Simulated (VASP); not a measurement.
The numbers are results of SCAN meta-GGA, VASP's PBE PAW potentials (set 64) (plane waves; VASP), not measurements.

The input files of a VASP run:

File KPOINTS:
```
kpoints
0
gamma
 14 14 7
0 0 0
```

### POSCAR
```
Cd
1.0
  1.4843578300  -2.5709834716   0.0000000000
  1.4843578300   2.5709834716   0.0000000000
  0.0000000000   0.0000000000   5.5850140303
Cd
2
Cart
  1.4843578300   0.8569962045   1.3962535076
  1.4843578300  -0.8569962045   4.1887605227
```

INCAR:
```
ALGO  =  Normal
EDIFF  =  1E-7
EDIFFG  =  -0.01
ENCUT  =  520
IBRION  =  2
ISIF  =  4
ISMEAR  =  1
LASPH  =  .TRUE.
LCHARG  =  .FALSE.
LMAXMIX  =  4
LMIXTAU  =  .TRUE.
LREAL  =  .FALSE.
LWAVE  =  .FALSE.
METAGGA  =  SCAN
NELM  =  100
NSW  =  30
PREC  =  Accurate
SIGMA  =  0.1
SYSTEM  =  Cd
```

POTCAR, in this order: Cd (PBE.64 set). Program: vasp_std.

Output

OSZICAR:
```
       N       E                     dE             d eps       ncg     rms          rms(c)
DAV:   1     0.107026844768E+03    0.10703E+03   -0.13749E+04  3072   0.155E+03
DAV:   2    -0.645987466425E+02   -0.17163E+03   -0.16803E+03  3144   0.383E+02
DAV:   3    -0.682354540815E+02   -0.36367E+01   -0.36299E+01  3848   0.668E+01
DAV:   4    -0.682400553670E+02   -0.46013E-02   -0.46012E-02  3592   0.214E+00
DAV:   5    -0.682400681458E+02   -0.12779E-04   -0.12779E-04  3912   0.103E-01    0.534E+00
DAV:   6    -0.626504781534E+02    0.55896E+01   -0.73702E+00  3080   0.419E+01    0.684E+00
DAV:   7    -0.612059924964E+02    0.14445E+01   -0.21520E-01  3216   0.766E+00    0.429E+00
DAV:   8    -0.608095303064E+02    0.39646E+00   -0.21396E-01  3128   0.543E+00    0.111E+00
DAV:   9    -0.605238767039E+02    0.28565E+00   -0.37146E-01  3208   0.658E+00    0.109E+00
DAV:  10    -0.607518876592E+02   -0.22801E+00   -0.12397E-01  3120   0.310E+00    0.419E-01
DAV:  11    -0.607705718718E+02   -0.18684E-01   -0.81676E-03  3656   0.806E-01    0.175E-01
DAV:  12    -0.607775047893E+02   -0.69329E-02   -0.86085E-03  3472   0.667E-01    0.346E-01
DAV:  13    -0.607907785186E+02   -0.13274E-01   -0.17981E-02  3344   0.113E+00    0.210E-01
DAV:  14    -0.607909833348E+02   -0.20482E-03   -0.17220E-03  3296   0.391E-01    0.703E-02
DAV:  15    -0.607914979452E+02   -0.51461E-03   -0.44302E-04  3152   0.220E-01    0.122E-01
DAV:  16    -0.607917690963E+02   -0.27115E-03   -0.33374E-04  3200   0.223E-01    0.521E-02
DAV:  17    -0.607917177695E+02    0.51327E-04   -0.13818E-04  3144   0.143E-01    0.245E-02
DAV:  18    -0.607917248259E+02   -0.70564E-05   -0.32138E-05  3248   0.708E-02    0.199E-02
DAV:  19    -0.607917075968E+02    0.17229E-04   -0.17783E-05  3152   0.571E-02    0.266E-03
DAV:  20    -0.607917150077E+02   -0.74108E-05   -0.27317E-06  3400   0.192E-02    0.108E-03
DAV:  21    -0.607917205893E+02   -0.55816E-05   -0.24947E-06  3208   0.183E-02    0.294E-03
DAV:  22    -0.607917200633E+02    0.52596E-06   -0.12821E-06  3152   0.138E-02    0.103E-03
DAV:  23    -0.607917181107E+02    0.19526E-05   -0.77692E-08  2648   0.367E-03    0.615E-04
DAV:  24    -0.607917175560E+02    0.55466E-06   -0.85125E-08  2352   0.342E-03    0.248E-04
DAV:  25    -0.607917173815E+02    0.17457E-06   -0.91987E-09  1632   0.123E-03    0.247E-04
DAV:  26    -0.607917177675E+02   -0.38608E-06   -0.28774E-09  1632   0.612E-04    0.143E-04
DAV:  27    -0.607917177361E+02    0.31469E-07   -0.24076E-09  1632   0.608E-04
   1 F= -.60791718E+02 E0= -.60791536E+02  d E =-.607917E+02
       N       E                     dE             d eps       ncg     rms          rms(c)
DAV:   1    -0.607933098116E+02   -0.15920E-02   -0.68765E-02  3280   0.245E+00    0.184E-01
DAV:   2    -0.607921089442E+02    0.12009E-02   -0.10706E-03  3280   0.348E-01    0.106E-01
DAV:   3    -0.607917942764E+02    0.31467E-03   -0.67759E-04  3200   0.329E-01    0.316E-02
DAV:   4    -0.607919406129E+02   -0.14634E-03   -0.19216E-04  3288   0.164E-01    0.214E-02
DAV:   5    -0.607919187402E+02    0.21873E-04   -0.36318E-05  3224   0.623E-02    0.175E-02
DAV:   6    -0.607919850514E+02   -0.66311E-04   -0.98372E-05  3136   0.111E-01    0.729E-03
DAV:   7    -0.607919626208E+02    0.22431E-04   -0.37233E-05  3112   0.740E-02    0.184E-03
DAV:   8    -0.607919623450E+02    0.27581E-06   -0.15241E-06  3240   0.145E-02    0.108E-03
DAV:   9    -0.607919640965E+02   -0.17515E-05   -0.24028E-07  2560   0.516E-03    0.335E-04
DAV:  10    -0.607919636973E+02    0.39913E-06   -0.27544E-08  1696   0.197E-03    0.218E-04
DAV:  11    -0.607919636752E+02    0.22120E-07   -0.97644E-09  1632   0.107E-03
   2 F= -.60791964E+02 E0= -.60791832E+02  d E =-.245939E-03
       N       E                     dE             d eps       ncg     rms          rms(c)
DAV:   1    -0.608043057332E+02   -0.12342E-01   -0.61792E-01  3248   0.735E+00    0.554E-01
DAV:   2    -0.607933860997E+02    0.10920E-01   -0.99401E-03  3280   0.104E+00    0.319E-01
DAV:   3    -0.607911866722E+02    0.21994E-02   -0.63367E-03  3168   0.997E-01    0.952E-02
DAV:   4    -0.607922413660E+02   -0.10547E-02   -0.17614E-03  3208   0.494E-01    0.647E-02
DAV:   5    -0.607921155605E+02    0.12581E-03   -0.32657E-04  3256   0.182E-01    0.529E-02
DAV:   6    -0.607924265598E+02   -0.31100E-03   -0.84685E-04  3096   0.327E-01    0.202E-02
DAV:   7    -0.607923141199E+02    0.11244E-03   -0.37960E-04  3088   0.239E-01    0.544E-03
DAV:   8    -0.607923090696E+02    0.50503E-05   -0.14257E-05  3240   0.444E-02    0.305E-03
DAV:   9    -0.607923134747E+02   -0.44052E-05   -0.22644E-06  3312   0.165E-02    0.998E-04
DAV:  10    -0.607923140030E+02   -0.52833E-06   -0.85938E-07  3368   0.105E-02    0.677E-04
DAV:  11    -0.607923144149E+02   -0.41181E-06   -0.13479E-07  2400   0.495E-03    0.434E-04
DAV:  12    -0.607923128383E+02    0.15766E-05   -0.77888E-08  2352   0.414E-03    0.175E-04
DAV:  13    -0.607923127528E+02    0.85471E-07   -0.10796E-08  1576   0.142E-03
   3 F= -.60792313E+02 E0= -.60792054E+02  d E =-.595017E-03
```

File OUTCAR:
```
------------------------ aborting loop because EDIFF is reached ----------------------------------------
  FORCE on cell =-STRESS in cart. coord.  units (eV):
  Direction    XX          YY          ZZ          XY          YZ          ZX
  --------------------------------------------------------------------------------------
  Total        0.1401684      0.1401684      0.1655326      0.0000000     -0.0000000      0.0000000
  in kB        5.2682760      5.2682772      6.2215970      0.0000000     -0.0000000      0.0000000
  external PRESSURE =       5.5860500 kB  Pullay stress =       0.0000000 kB
  volume of cell :       42.63
      direct lattice vectors                 reciprocal lattice vectors
     1.477898482 -2.559795552  0.000000000     0.338318231 -0.195328099  0.000000000
     1.477898482  2.559795552  0.000000000     0.338318231  0.195328099  0.000000000
     0.000000000  0.000000000  5.633940780     0.000000000  0.000000000  0.177495653
 POSITION                                       TOTAL-FORCE (eV/Angst)
 -----------------------------------------------------------------------------------
      1.47790      0.85327      1.40849         0.000000     -0.000000      0.000000
      1.47790     -0.85327      4.22546        -0.000000      0.000000      0.000000
 -----------------------------------------------------------------------------------
    total drift:                                0.000000      0.000182      0.000002
  FREE ENERGIE OF THE ION-ELECTRON SYSTEM (eV)
  ---------------------------------------------------
  free  energy   TOTEN  =       -60.7923127528 eV

  energy  without entropy=      -60.7915376562  energy(sigma->0) =      -60.79205439

 reached required accuracy - stopping structural energy minimisation
```
(Selected blocks of OUTCAR.)

**CONTCAR**
```
Cd
   1.00000000000000
     1.4778984819275243   -2.5597955522841236    0.0000000000000000
     1.4778984819275243    2.5597955522841236    0.0000000000000000
     0.0000000000000000    0.0000000000000000    5.6339407798220309
  Cd
     2
Direct
     0.3333330000000032    0.6666669999999968    0.2500000000000000
     0.6666669999999968    0.3333330000000032    0.7500000000000000
```

OUTCAR:
```
 val. band max:        2.9172624747   @ k =   0.3571   0.2857   0.2857

 cond. band min:       2.9268404213   @ k =   0.3571   0.2143   0.2857


 Fermi energy:         2.9216016718

 k-point     1 :       0.0000    0.0000    0.0000
  band No.  band energies     occupation
      1      -7.4859      2.00000
      2      -7.2136      2.00000
      3      -6.7382      2.00000
      4      -6.7377      2.00000
      5      -6.6866      2.00000
      6      -6.6861      2.00000
      7      -6.3877      2.00000
      8      -6.1728      2.00000
      9      -6.1728      2.00000
     10      -5.9237      2.00000
     11      -5.9237      2.00000
     12      -0.4211      2.00000
     13      -0.2593      2.00000
     14      13.6847      0.00000
     15      18.2011      0.00000
     16      18.3781      0.00000

 k-point     2 :       0.0714   -0.0000    0.0000
  band No.  band energies     occupation
      1      -7.4265      2.00000
      2      -7.1494      2.00000
      3      -6.7625      2.00000
      4      -6.7082      2.00000
      5      -6.6867      2.00000
      6      -6.6368      2.00000
      7      -6.2809      2.00000
      8      -6.2155      2.00000
      9      -6.1903      2.00000
     10      -5.9981      2.00000
     11      -5.9233      2.00000
     12      -0.3443      2.00000
     13      -0.0454      2.00000
     14      13.8648      0.00000
     15      16.5040      0.00000
     16      17.7966      0.00000

 k-point     3 :       0.1429   -0.0000    0.0000
  band No.  band energies     occupation
      1      -7.2940      2.00000
      2      -7.0333      2.00000
      3      -6.8269      2.00000
      4      -6.7218      2.00000
      5      -6.5410      2.00000
      6      -6.4961      2.00000
      7      -6.3539      2.00000
      8      -6.2365      2.00000
      9      -6.1643      2.00000
     10      -5.9247      2.00000
     11      -5.9044      2.00000
     12      -0.0989      2.00000
     13       0.5557      2.00000
...
```

The compound is Cd in the hcp structure. This run relaxes the cell's shape and the atoms at a fixed volume (ISIF = 4), so a pressure of 5.6 kB remains and the final cell isn't SCAN's equilibrium cell. Symmetry was kept, so distortions that lower it aren't found.
